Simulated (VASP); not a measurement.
## KCdCl3 in VASP 6.6.1, single-point calculation

INCAR

```
METAGGA = SCAN
ISMEAR = -1
ISIF = 2
NELM = 75
PREC = Accurate
NSW = 0
LCHARG = .FALSE.
SIGMA = 0.02
ENCUT = 520
IBRION = -1
LREAL = .FALSE.
NBANDS = 29
EDIFF = 1E-7
LWAVE = .FALSE.
LMAXMIX = 4
LASPH = .TRUE.
```

KPOINTS

```
KPOINTS created by Atomic Simulation Environment
0
Gamma
6 6 6
0 0 0
```

POSCAR

```
K  Cd Cl
 1.0000000000000000
     4.9832723677999997    0.0000000000000000    0.0000000000000000
     0.0000000000000000    4.9832723677999997    0.0000000000000000
     0.0000000000000000    0.0000000000000000    4.9832723677999997
 K   Cd  Cl
   1   1   3
Cartesian
  0.0000000000000000  0.0000000000000000  0.0000000000000000
  2.4916361838999999  2.4916361838999999  2.4916361838999999
  2.4916361838999999  2.4916361838999999  0.0000000000000000
  2.4916361838999999  0.0000000000000000  2.4916361838999999
  0.0000000000000000  2.4916361838999999  2.4916361838999999
```

The recommended PBE PAW datasets give the neutral cell 42 valence electrons.

Command

```
mpirun -np 1 vasp_std
```

OSZICAR

```
N       E                     dE             d eps       ncg     rms          rms(c)
DAV:   1     0.262507927365E+03    0.26251E+03   -0.20603E+04  1160   0.136E+03
DAV:   2    -0.587675897555E+02   -0.32128E+03   -0.31118E+03  1430   0.333E+02
DAV:   3    -0.812937524876E+02   -0.22526E+02   -0.22443E+02  1475   0.861E+01
DAV:   4    -0.819758720252E+02   -0.68212E+00   -0.68069E+00  2020   0.130E+01
DAV:   5    -0.819798672514E+02   -0.39952E-02   -0.39947E-02  1494   0.101E+00    0.122E+01
DAV:   6    -0.704862900486E+02    0.11494E+02   -0.63457E+00  1493   0.313E+01    0.121E+01
DAV:   7    -0.704456370048E+02    0.40653E-01   -0.82111E-01  1454   0.595E+00    0.775E+00
DAV:   8    -0.704647832770E+02   -0.19146E-01   -0.12948E-01  1527   0.268E+00    0.147E+00
DAV:   9    -0.704688658140E+02   -0.40825E-02   -0.11436E-02  1467   0.841E-01    0.193E-01
DAV:  10    -0.704687218170E+02    0.14400E-03   -0.23089E-03  1408   0.351E-01    0.972E-02
DAV:  11    -0.704687887626E+02   -0.66946E-04   -0.19900E-04  1454   0.112E-01    0.509E-02
DAV:  12    -0.704688427619E+02   -0.53999E-04   -0.74226E-05  1364   0.663E-02    0.614E-03
DAV:  13    -0.704688395304E+02    0.32315E-05   -0.15083E-06  1718   0.885E-03    0.240E-03
DAV:  14    -0.704688396480E+02   -0.11759E-06   -0.14315E-07  1092   0.387E-03    0.157E-03
DAV:  15    -0.704688392691E+02    0.37891E-06   -0.33606E-08  1065   0.172E-03    0.176E-04
DAV:  16    -0.704688391091E+02    0.16001E-06   -0.43247E-09   845   0.504E-04    0.732E-05
DAV:  17    -0.704688390981E+02    0.10988E-07   -0.13202E-09   840   0.246E-04
   1 F= -.70468839E+02 E0= -.70468839E+02  d E =-.397912E-11
```

Standard output (part)

```
POSCAR found type information on POSCAR K CdCl
 POSCAR found :  3 types and       5 ions
 LDA part: xc-table for (None), standard interpolation
 POSCAR, INCAR and KPOINTS ok, starting setup
 WAVECAR not read
 entering main loop
```

From OUTCAR

```
k-points           NKPTS =     20   k-points in BZ     NKDIM =     20   number of bands    NBANDS=     29

   NELECT =      42.0000    total number of electrons

   dimension x,y,z NGX =    40 NGY =   40 NGZ =   40
   dimension x,y,z NGXF=    80 NGYF=   80 NGZF=   80

  energy-cutoff  :      520.00
  volume of cell :      123.75
      direct lattice vectors                 reciprocal lattice vectors
     4.983272368  0.000000000  0.000000000     0.200671351  0.000000000  0.000000000
     0.000000000  4.983272368  0.000000000     0.000000000  0.200671351  0.000000000
     0.000000000  0.000000000  4.983272368     0.000000000  0.000000000  0.200671351

 k-points in reciprocal lattice and weights: KPOINTS created by Atomic Simulation Env
   0.00000000  0.00000000  0.00000000       0.005
   0.16666667  0.00000000  0.00000000       0.028
   0.33333333  0.00000000  0.00000000       0.028
   0.50000000  0.00000000  0.00000000       0.014
   0.16666667  0.16666667  0.00000000       0.056
   0.33333333  0.16666667  0.00000000       0.111
   0.50000000  0.16666667  0.00000000       0.056
   0.33333333  0.33333333  0.00000000       0.056
   ...

 E-fermi :   0.6862

 k-point     1 :       0.0000    0.0000    0.0000
  band No.  band energies     occupation
      1     -29.5267      2.00000
      2     -14.9148      2.00000
      3     -14.1617      2.00000
      4     -14.1617      2.00000
      5     -12.1960      2.00000
      6     -12.1960      2.00000
      7     -12.1960      2.00000
      8      -6.7092      2.00000
      9      -6.7092      2.00000
     10      -6.7092      2.00000
     11      -6.2986      2.00000
     12      -6.2986      2.00000
     13      -3.6144      2.00000
     14      -3.6144      2.00000
     15      -3.6144      2.00000
     16      -1.2550      2.00000
     17      -1.2550      2.00000
     18      -1.2550      2.00000
     19      -0.9952      2.00000
     20      -0.9952      2.00000
     21      -0.9952      2.00000
     22       2.8724      0.00000
     23       5.6033      0.00000
     24       7.1716      0.00000
     25       7.1716      0.00000
     26       8.3983      0.00000
     27       8.3983      0.00000
     28       8.3983      0.00000
     29      11.9995      0.00000

 k-point     2 :       0.1667    0.0000    0.0000
  band No.  band energies     occupation
      1     -29.5265      2.00000
      2     -14.8674      2.00000
      3     -14.1767      2.00000
      4     -14.1597      2.00000
      5     -12.1949      2.00000
      6     -12.1949      2.00000
      7     -12.1848      2.00000
      8      -6.7289      2.00000
      9      -6.7289      2.00000
     10      -6.7089      2.00000
     11      -6.6597      2.00000
     12      -6.2983      2.00000
     13      -3.5568      2.00000
     14      -3.5568      2.00000
     15      -3.2969      2.00000
     16      -1.3153      2.00000
     17      -1.2777      2.00000
     18      -1.2777      2.00000
     19      -1.2305      2.00000
     20      -1.0320      2.00000
     21      -1.0320      2.00000
     22       3.4385      0.00000
     23       5.9501      0.00000
     24       7.3674      0.00000
     25       7.4817      0.00000
     26       8.5157      0.00000
     27       8.6410      0.00000
     28       8.6410      0.00000
     29      11.5894      0.00000

 ...

  Total        4.4102198      4.4102198      4.4102198      0.0000000     -0.0000000      0.0000000
  in kB       57.0987952     57.0987952     57.0987952      0.0000000     -0.0000000      0.0000000
  external PRESSURE =      57.0987952 kB  Pullay stress =       0.0000000 kB

 POSITION                                       TOTAL-FORCE (eV/Angst)
 -----------------------------------------------------------------------------------
      0.00000      0.00000      0.00000         0.000000      0.000000      0.000000
      2.49164      2.49164      2.49164         0.000000      0.000000      0.000000
      2.49164      2.49164      0.00000         0.000000      0.000000      0.000000
      2.49164      0.00000      2.49164         0.000000      0.000000      0.000000
      0.00000      2.49164      2.49164         0.000000      0.000000      0.000000
 -----------------------------------------------------------------------------------
    total drift:                               -0.000000      0.000000     -0.000000

  FREE ENERGIE OF THE ION-ELECTRON SYSTEM (eV)
  ---------------------------------------------------
  free  energy   TOTEN  =       -70.4688390981 eV

  energy  without entropy=      -70.4688390981  energy(sigma->0) =      -70.46883910
```

It converged. Results: gap between bands v and c on the k mesh 2.65 eV; least direct gap on the k mesh 3.87 eV; pressure 5.7 GPa. Band v is the last that the valence electrons fill when counted band by band, and c is the next.

On sound settings PBE gives a gap of 2.03 eV on its mesh and a pressure of 7.3 GPa for the intended cell.

The run took about 3.6 min on one core of a shared host (Intel Xeon Platinum 8488C) and held 0.29 GiB at most.
